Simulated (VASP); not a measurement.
VASP 6.6.1 run: GeSe

INCAR

```
NELM = 120
NELMDL = -8
LCHARG = .FALSE.
ISMEAR = -1
LASPH = .TRUE.
ENCUT = 520
SIGMA = 0.02
LWAVE = .FALSE.
NSW = 0
NBANDS = 17
LREAL = .FALSE.
GGA = PE
EDIFF = 1E-6
IBRION = -1
PREC = Accurate
ISIF = 2
```

KPOINTS

```
KPOINTS created by Atomic Simulation Environment
0
Gamma
8 8 8
0 0 0
```

POSCAR

```
Ge Se
 1.0000000000000000
     0.1020703859000000    2.8286342343999999    2.8286342343999999
     2.8286342343999999    0.1020703859000000    2.8286342343999999
     2.8286342343999999    2.8286342343999999    0.1020703859000000
 Ge  Se
   1   1
Cartesian
  0.0000000000000000  0.0000000000000000  0.0000000000000000
  2.8796694273499992  2.8796694273499992  2.8796694273500001
```

The recommended PBE PAW datasets give the neutral cell 20 valence electrons.

Command

```
mpirun -np 1 vasp_std
```

Q: How does this run end, and what does it give?

A: It converged. Results: gap between bands v and c on the k mesh -0.22 eV (bands overlap: a metal); least direct gap on the k mesh 0.26 eV; pressure 3.8 GPa. Band v is the last that the valence electrons fill when counted band by band, and c is the next.

OSZICAR

```
N       E                     dE             d eps       ncg     rms          rms(c)
DAV:   1     0.115736174277E+03    0.11574E+03   -0.10169E+04  2422   0.247E+03
DAV:   2     0.548042251682E+01   -0.11026E+03   -0.10597E+03  2434   0.455E+02
DAV:   3    -0.814796532145E+01   -0.13628E+02   -0.13543E+02  2582   0.993E+01
DAV:   4    -0.847557106586E+01   -0.32761E+00   -0.32738E+00  2734   0.154E+01
DAV:   5    -0.847966609299E+01   -0.40950E-02   -0.40948E-02  2767   0.208E+00
DAV:   6    -0.847975773870E+01   -0.91646E-04   -0.91644E-04  2742   0.255E-01
DAV:   7    -0.847976071799E+01   -0.29793E-05   -0.29796E-05  2808   0.486E-02
DAV:   8    -0.847976082708E+01   -0.10909E-06   -0.10880E-06  2407   0.807E-03    0.331E+00
DAV:   9    -0.839896245504E+01    0.80798E-01   -0.20428E-01  3241   0.302E+00    0.202E+00
DAV:  10    -0.840007773249E+01   -0.11153E-02   -0.40328E-02  2480   0.995E-01    0.886E-01
DAV:  11    -0.840174572036E+01   -0.16680E-02   -0.48644E-03  2882   0.808E-01    0.833E-02
DAV:  12    -0.840171471812E+01    0.31002E-04   -0.58574E-04  3194   0.332E-01    0.345E-02
DAV:  13    -0.840173860069E+01   -0.23883E-04   -0.75285E-05  2603   0.573E-02    0.101E-02
DAV:  14    -0.840174028429E+01   -0.16836E-05   -0.19702E-05  3162   0.623E-02    0.288E-03
DAV:  15    -0.840174017053E+01    0.11376E-06   -0.11320E-06  1988   0.868E-03
   1 F= -.84017402E+01 E0= -.84016655E+01  d E =-.149372E-03
```

On sound settings PBE gives a gap of -0.22 eV on its mesh and a pressure of 3.9 GPa for the intended cell.

Cost: the VASP run behind this (2 atoms in its input) took 43 s of wall time on one MPI rank of Intel Xeon Platinum 8488C. The host was shared, so the time is rough.
